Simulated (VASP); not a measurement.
VASP runs on CeO2 (fluorite) share one base input (PBE GGA, plane waves, VASP's PBE PAW potentials (set 64)) and change the settings named in each case.

**POSCAR**
```
CeO2
1
    0.0000000000     2.7627300000     2.7328950000
    2.7624840000     0.0000000000     2.7328950000
    2.7624840000     2.7627300000     0.0000000000
Ce O
1 2
Direct
  0.0000000000   0.0000000000   0.0000000000
  0.2500000000   0.2500000000   0.2500000000
  0.7356860000   0.7643140000   0.7643140000
```

**INCAR**
```
# general
SYSTEM =CeO2
PREC   =Accurate
ENCUT  =520
LREAL  =F
LASPH  =T

# electronic loop
EDIFF  =1E-6
NELM   =100
ALGO   =Normal
LMAXMIX=6

# smearing
ISMEAR =0
SIGMA  =0.05

# functional
GGA    =PE

# ions
ISIF   =2

# output
LWAVE  =F
LCHARG =F
```

File KPOINTS:
```
kpoints
0
G
 6 6 6
0 0 0
```

POTCAR, in this order: Ce O (PBE.64 set). Program: vasp_std.

```csv
change,E(σ→0) (eV/atom),pressure (GPa),largest force (eV/Å),irreducible k-points
base run,-8.7331,-3.52,0.478,68
KPOINTS 2×2×2 Γ-centred mesh,-8.6747,-1.06,0.448,6
KPOINTS 4×4×4 Γ-centred mesh,-8.7330,-3.40,0.478,24
KPOINTS 5×5×5 Γ-centred mesh,-8.7331,-3.52,0.478,39
KPOINTS 7×7×7 Γ-centred mesh,-8.7331,-3.39,0.478,100
KPOINTS 9×9×9 Γ-centred mesh,-8.7331,-3.51,0.478,205
KPOINTS 11×11×11 Γ-centred mesh,-8.7331,-3.37,0.478,366
```

The 2×2×2 mesh is too coarse for the energy, the force and the pressure. From 4×4×4 on, the energy and the largest force hardly move, while the pressure scatters between -3.37 and -3.52 GPa without a trend. Differences of that size between these meshes are numerical noise.

Left out are runs that ran out of time, are held back, or changed the cell or the kind of run, fixed moments of cells without a moment, rows past the twelfth, gaps on odd meshes, pressures of charged cells and columns that move by less than the noise.

The compound is CeO2 in the fluorite structure. The cell was not relaxed at this level, it is distorted from the ideal structure. The run is not spin-polarised, so no magnetic state was tried.
